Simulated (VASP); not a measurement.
# Si (a cell with a defect) in VASP: notebook, part 2 of 2

VASP 6.6.1. Earlier steps stand in the parts before.

## 4. Single point, PBE+D3(BJ)

Input file INCAR:

```
ALGO = Normal
EDIFF = 1E-6
ENCUT = 520
GGA = PE
ISIF = 2
ISMEAR = -1
IVDW = 12
LASPH = True
LCHARG = False
LREAL = Auto
LWAVE = False
NBANDS = 48
NELM = 80
PREC = Accurate
SIGMA = 0.02
```

Input file KPOINTS:

```
k-points
0
Gamma
  2 2 2
```

Input file POSCAR:

```
Si
1.0
    0.0000000000      5.4300000000      5.4300000000
    5.4300000000      0.0000000000      5.4300000000
    5.4300000000      5.4300000000      0.0000000000
Si
17
Direct
    0.0202025783      0.0046777164     -0.0117495396
    0.0587937385      0.2369705341      0.0904696133
   -0.0008379374     -0.1041896869      0.6112983425
    0.1692357274      0.0684806630      0.6200644567
   -0.0861141805      0.6354696133      0.0276979742
    0.2099539595      0.6149263352      0.0792357274
    0.0448250460      0.4372007366      0.4809023941
    0.1434069982      0.4949723757      0.6980110497
    0.4377071823      0.1114088398     -0.0277992634
    0.6496593002      0.1443186004      0.1109852670
    0.5398342541     -0.0450644567      0.4744751381
    0.6312246777      0.0565101289      0.6350552486
    0.5573480663      0.5237016575     -0.0411418048
    0.5268784530      0.7231583794      0.1433977901
    0.5285635359      0.4490976059      0.4840515654
    0.6705156538      0.5605524862      0.5924493554
    0.1442265193      0.8259760589      0.2881491713
```

Potentials or basis: VASP PAW PBE potentials, release 64 (Si).

Launch:

```sh
> cat potpaw_PBE.64/Si/POTCAR > POTCAR
> mpirun -np 1 vasp_std > vasp.out
```

OUTCAR:

```text
EDIFF = 1E-6
   ENCUT = 520
   GGA = PE
   ISIF = 2
   ISMEAR = -1
   IVDW = 12
   LASPH = True
   LREAL = Auto
   NELM = 80
   PREC = Accurate
 IVDW          = 12

 ion  position               nearest neighbor table
   1  0.020  0.005  0.988-  10 2.33   4 2.34  17 2.41   2 2.46   6 2.48
   2  0.059  0.237  0.090-   9 2.38   1 2.46   5 2.55   8 2.61  17 2.61
   3  0.999  0.896  0.611-   4 2.32  17 2.38  12 2.40   8 2.53   5 2.73
   4  0.169  0.068  0.620-   7 2.32   3 2.32  11 2.33   1 2.34
   5  0.914  0.635  0.028-   6 2.41  14 2.46   2 2.55   8 2.65   3 2.73
   6  0.210  0.615  0.079-  13 2.19   5 2.41   1 2.48  17 2.54   7 2.57
   7  0.045  0.437  0.481-   4 2.32  16 2.35   8 2.43   6 2.57  17 2.90
   8  0.143  0.495  0.698-   7 2.43  15 2.50   3 2.53   2 2.61   5 2.65  17 2.89
   9  0.438  0.111  0.972-   2 2.38  12 2.39  14 2.45  10 2.50
  10  0.650  0.144  0.111-   1 2.33  11 2.33  13 2.39   9 2.50
  11  0.540  0.955  0.474-  12 2.24   4 2.33  10 2.33  16 2.48
  12  0.631  0.057  0.635-  11 2.24   9 2.39   3 2.40  15 2.47
  13  0.557  0.524  0.959-   6 2.19  10 2.39  16 2.40  14 2.43
  14  0.527  0.723  0.143-  15 2.40  17 2.41  13 2.43   9 2.45   5 2.46
  15  0.529  0.449  0.484-  16 2.27  14 2.40  12 2.47   8 2.50
  16  0.671  0.561  0.592-  15 2.27   7 2.35  13 2.40  11 2.48
  17  0.144  0.826  0.288-   3 2.38  14 2.41   1 2.41   6 2.54   2 2.61   8 2.89   7 2.90

  LATTYP: Found a face centered cubic cell.
 ALAT       =    10.8600000000

  Lattice vectors:

 A1 = (   0.0000000000,   5.4300000000,   5.4300000000)
 A2 = (   5.4300000000,   0.0000000000,   5.4300000000)
 A3 = (   5.4300000000,   5.4300000000,   0.0000000000)

Analysis of symmetry for initial positions (statically):
=====================================================================
 Subroutine PRICEL returns:
 Original cell was already a primitive cell.

 Routine SETGRP: Setting up the symmetry group for a
 face centered cubic supercell.

 Subroutine GETGRP returns: Found  1 space group operations
 (whereof  1 operations were pure point group operations)
 out of a pool of 48 trial point group operations.

[... 152 lines left out ...]
   GGA     = PE    functional components
   LHFCALC =     F    Hartree Fock is set to
   AEXX    =    0.0000 exact exchange contribution
   IVDW    =    12    specifies the selected vdW correction
   LEPSILON=     F    determine dielectric tensor
   LRPA    =     F    only Hartree local field effects (RPA)
 non-spin polarized calculation
  energy-cutoff  :      520.00
  volume of cell :      320.21
 maximum number of plane-waves:      8646
 NGX is ok and might be reduce to    60
   NGX = 29   NGY = 29   NGZ = 29

 number of electron      68.0000000 magnetization

 Free energy of the ion-electron system (eV)
  ---------------------------------------------------
  ext. energy  EPLUGINS =         0.00000000
  ---------------------------------------------------
  free energy    TOTEN  =       -85.89013337 eV

  energy without entropy =      -85.88153062  energy(sigma->0) =      -85.88583200

 E-fermi :   6.8143     XC(G=0):  -9.7916

 val. band max:        6.7985859968   @ k =   0.0000   0.0000   0.5000
 cond. band min:       6.8314581658   @ k =   0.0000   0.0000   0.0000
 fundamental gap:      0.0328721689
 Fermi energy:         6.8143459737

 k-point     1 :       0.0000    0.0000    0.0000
  band No.  band energies     occupation
      1      -6.0000      2.00000
      2      -3.6245      2.00000
      3      -3.3801      2.00000
      4      -3.3429      2.00000
      5      -3.1240      2.00000
      6      -2.4891      2.00000
[... 381 lines left out ...]
     45       9.9467      0.00000
     46      10.1850      0.00000
 [bands above 46 left out]

------------------------ aborting loop because EDIFF is reached ----------------------------------------

 Edisp (eV)   -5.64032

 E8    (eV) :    -2.3293

  FORCE on cell =-STRESS in cart. coord.  units (eV):
  Direction    XX          YY          ZZ          XY          YZ          ZX
  --------------------------------------------------------------------------------------
  -------------------------------------------------------------------------------------
  Total      -5.88015    -2.19902    -3.78499     1.21621     5.18873    -0.59964
  in kB     -29.42181   -11.00299   -18.93852     6.08541    25.96225    -3.00036
  external pressure =      -19.79 kB  Pullay stress =        0.00 kB

 VOLUME and BASIS-vectors are now :
 -----------------------------------------------------------------------------
  energy-cutoff  :      520.00
  volume of cell :      320.21
      direct lattice vectors                 reciprocal lattice vectors
     0.000000000  5.430000000  5.430000000    -0.092081031  0.092081031  0.092081031
     5.430000000  0.000000000  5.430000000     0.092081031 -0.092081031  0.092081031
     5.430000000  5.430000000  0.000000000     0.092081031  0.092081031 -0.092081031

 POSITION                                       TOTAL-FORCE (eV/Angst)
 -----------------------------------------------------------------------------------
      5.39160      5.47590      0.13510         0.154190     -0.076915      0.114883
      1.77800      0.81050      1.60600        -0.088416     -0.324086      0.460422
      8.18360      8.74480     10.28970         0.082637     -0.086910     -1.236541
      3.73880      4.28590      1.29080        -0.233573     -0.069143     -0.097736
      3.60100      5.11280      8.41300        -0.977292      0.365213      0.725753
      3.76930      1.57030      4.47910         1.403934     -1.457263     -2.437418
[... 9 lines left out ...]
      6.26080      6.85790      6.68470         1.094865      0.084832      1.137874
      6.04970      2.34780      5.26820         0.377946      0.134474     -0.240029
 -----------------------------------------------------------------------------------
    total drift:                                0.007126     -0.004234     -0.003277

  FREE ENERGIE OF THE ION-ELECTRON SYSTEM (eV)
  ---------------------------------------------------
  free  energy   TOTEN  =       -91.5304521285 eV

  energy  without entropy=      -91.5218493796  energy(sigma->0) =      -91.52615075
```

OSZICAR:

```text
N       E                     dE             d eps       ncg     rms          rms(c)
DAV:   1     0.156814970796E+03    0.15681E+03   -0.26015E+04   768   0.117E+03
DAV:   2    -0.719660475454E+02   -0.22878E+03   -0.21658E+03   920   0.168E+02
DAV:   3    -0.868606694906E+02   -0.14895E+02   -0.14438E+02  1008   0.368E+01
DAV:   4    -0.871676037752E+02   -0.30693E+00   -0.30561E+00   960   0.640E+00
DAV:   5    -0.871741649256E+02   -0.65612E-02   -0.65575E-02   960   0.947E-01    0.133E+01
DAV:   6    -0.862230564617E+02    0.95111E+00   -0.88132E-01   896   0.290E+00    0.792E+00
DAV:   7    -0.858880440796E+02    0.33501E+00   -0.10266E+00   928   0.298E+00    0.104E+00
DAV:   8    -0.858898103396E+02   -0.17663E-02   -0.72814E-02   904   0.967E-01    0.534E-01
DAV:   9    -0.858896618745E+02    0.14847E-03   -0.71485E-03   944   0.293E-01    0.234E-01
DAV:  10    -0.858900051025E+02   -0.34323E-03   -0.11830E-03   912   0.116E-01    0.965E-02
DAV:  11    -0.858901172198E+02   -0.11212E-03   -0.13943E-04   888   0.457E-02    0.328E-02
DAV:  12    -0.858901310760E+02   -0.13856E-04   -0.22385E-05   920   0.177E-02    0.111E-02
DAV:  13    -0.858901331687E+02   -0.20926E-05   -0.43577E-06   880   0.772E-03    0.245E-03
DAV:  14    -0.858901333718E+02   -0.20314E-06   -0.22241E-07   576   0.182E-03
   1 F= -.91530452E+02 E0= -.91526151E+02  d E =-.860275E-02
```

Wall time 6.3 min (1 thread of Intel Xeon Platinum 8488C (Sapphire Rapids), shared host); peak memory 0.46 GiB.

What came out:

* Free energy: -91.5305 eV
* Pressure: -2.0 GPa
* Largest force: 3.168 eV/Å
* Band gap on the k mesh: zero (band 34 reaches 6.91 eV, above the bottom of band 35 at 6.80 eV)
* Dispersion energy per atom: -0.332 eV

Forces in eV/Å, atoms in the order of the input:
```
Si   0.154 -0.077  0.115
Si  -0.088 -0.324  0.460
Si   0.083 -0.087 -1.237
Si  -0.234 -0.069 -0.098
Si  -0.977  0.365  0.726
Si   1.404 -1.457 -2.437
Si   0.218 -0.535  0.951
Si  -0.032  0.260  0.459
Si  -0.207  0.783  0.172
Si  -0.295 -0.953 -0.282
Si  -1.076  0.011 -0.838
Si   1.284  0.643  1.547
Si  -0.988  1.286  0.870
Si  -0.621  0.090  0.010
Si  -0.097 -0.155 -1.315
Si   1.095  0.085  1.138
Si   0.378  0.134 -0.240
```

Stress tensor (GPa, compression positive):
```
-2.94  0.61 -0.30
 0.61 -1.10  2.60
-0.30  2.60 -1.89
```

Caveat: the k points lie up to 0.50 Å⁻¹ apart.
